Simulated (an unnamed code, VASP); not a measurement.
# Cross-check of Al3GaN4 (ordered alloy, x = 0.25, built in the cubic cell of 8 atoms (invented)) between VASP and the unnamed code, part 3 of 3

One calculation is typed for both programs; each brings its own data sets. How far apart do they land? The cell is generated by rule, not measured, and may not be a known phase. The cell is taken from a series of runs on this material, whose earlier steps may have relaxed, scaled, displaced or heated it; both programs get it as it stands.

VASP 6.6.1 and the unnamed code.

So far: Starting point; the unnamed code: relaxation of cell and atoms, r2SCAN, pair 1; VASP: relaxation of cell and atoms, r2SCAN, pair 1; Side by side; the unnamed code: relaxation of cell and atoms, r2SCAN, pair 2; VASP: relaxation of cell and atoms, r2SCAN, pair 2.

## Step 8: unnamed code: relaxation of cell and atoms, r2SCAN, pair 3

Level of this step: the unnamed code beside VASP: Kohn-Sham DFT, plane waves, r2SCAN (unnamed code).

The relaxed volume is the usual yardstick between codes: in a stiff, nearly cubic crystal its relative difference is about their pressure difference at one cell divided by the bulk modulus.

The cell is taken from a series of runs on this material, whose earlier steps may have relaxed, scaled, displaced or heated it; both programs get it as it stands.

Input file input.yaml:

```yaml
crystal:
  lattice:
    - [4.41, 0.0, 0.0]
    - [0.0, 4.41, 0.0]
    - [0.0, 0.0, 4.41]
  atoms:
    - { symbol: Ga, position: [0.0, 0.0, 0.0] }
    - { symbol: Al, position: [0.0, 0.5, 0.5] }
    - { symbol: Al, position: [0.5, 0.0, 0.5] }
    - { symbol: Al, position: [0.5, 0.5, 0.0] }
    - { symbol: "N", position: [0.25, 0.25, 0.25] }
    - { symbol: "N", position: [0.25, 0.75, 0.75] }
    - { symbol: "N", position: [0.75, 0.25, 0.75] }
    - { symbol: "N", position: [0.75, 0.75, 0.25] }
kpoints:
  mp_grid: { grid: [4, 4, 4] }
hamiltonian:
  xc: r2scan
  pseudopotentials: { kind: paw, paw: { folder: soft_1 } }
scf:
  occupations: { method: gaussian, width: 0.1 }
output:
  forces: true
  stress: true
  eigenvalues: true
relax:
  adjacent_minimum: "off"
  f_tol: 0.05
  max_steps: 80
  cell: { stress_tol: 0.5 }
```

Command:

```
dft run input.yaml --threads 4 --pin off --max-ram 9216MiB --backend cpu --events-out ev --progress --plain --runs-dir out
```

Numbers of over 12 decimals in the logs are rounded to 6 here.

What it wrote:

```text
[...]
Crystal: 8 atoms, lattice volume = 85.766 Å³
Basis set: ecut = 500 eV, 2109 PW (Γ), exchange–correlation on 144×144×144 points (64 copies of the dense FFT grid, shifted against one another)
Bands: 29, of which v1, the nominal top of the filled ones, is band 21 counted from 1 (20 counted from 0)
Symmetry: 24 space group operations
[...]
- [4.399831, 0, 0]
    - [0, 4.399831, 0]
    - [0, 0, 4.399831]
  atoms:
    - { symbol: Ga, position: [0, 0, 0] }
    - { symbol: Al, position: [0, 0.5, 0.5] }
    - { symbol: Al, position: [0.5, 0, 0.5] }
    - { symbol: Al, position: [0.5, 0.5, 0] }
    - { symbol: N, position: [0.255442, 0.255442, 0.255442] }
    - { symbol: N, position: [0.255442, 0.744558, 0.744558] }
    - { symbol: N, position: [0.744558, 0.255442, 0.744558] }
    - { symbol: N, position: [0.744558, 0.744558, 0.255442] }
[key lines of the parts left out:]
SCF converged after 3 iterations
Free energy (F): -6961.689557 eV
Fermi energy:    9.404925 eV
P = ⅓ Tr σ = 0.1762 GPa (1.762 kbar)
```

The job ended after 33 s (4 threads of AMD EPYC (Zen 3), shared host; peak memory 0.55 GiB).

## Step 9: VASP: relaxation of cell and atoms, r2SCAN, pair 3

The same cell, functional, mesh and smearing now go to VASP, with its own data sets.

Input file INCAR:

```
SYSTEM = Al3GaN4
PREC = Accurate
ENCUT = 660
EDIFF = 1E-07
NELM = 120
ISMEAR = 0
SIGMA = 0.1
LREAL = .FALSE.
ALGO = Normal
METAGGA = R2SCAN
LASPH = .TRUE.
NBANDS = 29
LORBIT = 11
LWAVE = .FALSE.
LCHARG = .FALSE.
ISIF = 3
IBRION = 2
NSW = 80
EDIFFG = -0.005
GGA_COMPAT = .FALSE.
NELMIN = 4
EFERMI = MIDGAP
LMIXTAU = .TRUE.
KPAR = 2
```

Input file POSCAR:

```
Al3GaN4
1.0
    4.4100000000      0.0000000000      0.0000000000
    0.0000000000      4.4100000000      0.0000000000
    0.0000000000      0.0000000000      4.4100000000
Ga Al N
1 3 4
Direct
    0.0000000000      0.0000000000      0.0000000000
    0.0000000000      0.5000000000      0.5000000000
    0.5000000000      0.0000000000      0.5000000000
    0.5000000000      0.5000000000      0.0000000000
    0.2500000000      0.2500000000      0.2500000000
    0.2500000000      0.7500000000      0.7500000000
    0.7500000000      0.2500000000      0.7500000000
    0.7500000000      0.7500000000      0.2500000000
```

Input file KPOINTS:

```
Automatic mesh
0
Gamma
4 4 4
0 0 0
```

Potentials, in the order of the species: Ga_d, Al and N (PBE family, release 64).

Command:

```
mpirun -np 2 vasp_std
```

What it wrote:

```text
[... set-up lines as in an earlier step ...]
 entering main loop
       N       E                     dE             d eps       ncg     rms          rms(c)
DAV:   1     0.371411314124E+03    0.37141E+03   -0.23097E+04   632   0.217E+03
DAV:   2    -0.364035365002E+02   -0.40781E+03   -0.38431E+03   678   0.591E+02
DAV:   3    -0.946217529205E+02   -0.58218E+02   -0.57016E+02   654   0.169E+02
DAV:   4    -0.972393664283E+02   -0.26176E+01   -0.26079E+01   776   0.397E+01
[...]
DAV:  20    -0.793231363164E+02   -0.15390E-05   -0.12299E-06   702   0.986E-03    0.149E-03
DAV:  21    -0.793231365301E+02   -0.21370E-06   -0.18566E-07   491   0.634E-03    0.686E-04
DAV:  22    -0.793231364979E+02    0.32195E-07   -0.10879E-07   351   0.296E-03
   1 F= -.79323136E+02 E0= -.79323136E+02  d E =-.793231E+02
[...]
2 F= -.79423057E+02 E0= -.79423057E+02  d E =-.999205E-01
[...]
3 F= -.79433643E+02 E0= -.79433643E+02  d E =-.110506E+00
[...]
4 F= -.79433604E+02 E0= -.79433604E+02  d E =-.110467E+00
[...]
5 F= -.79433645E+02 E0= -.79433645E+02  d E =-.413515E-04
 trial-energy change:   -0.000041  1 .order   -0.000025   -0.000085    0.000034
 step:   0.7923(harm=  0.6832)  dis= 0.00040  next Energy=   -79.433648 (dE=-0.441E-04)
 reached required accuracy - stopping structural energy minimisation
```

From OUTCAR (step 9):

```text
  Total       -0.0385111     -0.0385111     -0.0385111      0.0000000     -0.0000000      0.0000000
  in kB       -0.7235368     -0.7235368     -0.7235368      0.0000000     -0.0000000      0.0000000
  external PRESSURE =      -0.7235368 kB  Pullay stress =       0.0000000 kB

 POSITION                                       TOTAL-FORCE (eV/Angst)
 -----------------------------------------------------------------------------------
     -0.00000      0.00000     -0.00000         0.000000     -0.000000     -0.000000
     -0.00000      2.20081      2.20081         0.000000     -0.000000     -0.000000
      2.20081      0.00000      2.20081         0.000000     -0.000000     -0.000000
      2.20081      2.20081     -0.00000         0.000000     -0.000000     -0.000000
      1.12641      1.12641      1.12641         0.001496      0.001496      0.001496
      1.12641      3.27521      3.27521         0.001496     -0.001496     -0.001496
      3.27521      1.12641      3.27521        -0.001496      0.001496     -0.001496
      3.27521      3.27521      1.12641        -0.001496     -0.001496      0.001496
 -----------------------------------------------------------------------------------
    total drift:                                0.000000      0.000000     -0.000000

  FREE ENERGIE OF THE ION-ELECTRON SYSTEM (eV)
  ---------------------------------------------------
  free  energy   TOTEN  =       -79.4336452394 eV

  energy  without entropy=      -79.4336452394  energy(sigma->0) =      -79.43364524

[... 2 parts as in an earlier step ...]

[... 2 further parts left out ...]
[key lines of the parts left out:]
E-fermi :   7.4885
```

## Step 10: Side by side

Both answers:

```
                                         quantity  unnamed  VASP  difference
                                      volume (Å³)   85.17  85.28     -0.12 %
edge a after relaxation, in the typed setting (Å)   4.400  4.402     -0.04 %
```

## Step 11: What came out

```
difference in volume (relaxation of cell and atoms, r2SCAN, pair 1) : -0.012 %
difference in volume (relaxation of cell and atoms, r2SCAN, pair 2) : -0.022 %
difference in volume (relaxation of cell and atoms, r2SCAN, pair 3) : -0.12 %
```

What this shows: The difference in volume is -0.12 % (relaxation of cell and atoms, r2SCAN, pair 3), within the 1.2 % picked in this series as the mark of a large difference, as far as the stopping tolerances let one tell. Such differences can come from data sets, numerical settings and the points named under the comparisons, not from the functional's error against experiment.

[Lines on the potential files, build, host, timing and source positions are cut from VASP's logs without a mark.]

[Logs are printed without paths, hosts, clocks, repeated set-up lines and the standing remarks that a program may print on its own settings, such as how far it seeks lower states.]

[Hosts, paths, dates, database ids (printed as entryN), source tags and the programs' standing remarks are cut or masked in the printed files.]

[VASP runs that did not converge can be left out without a line of their own.]
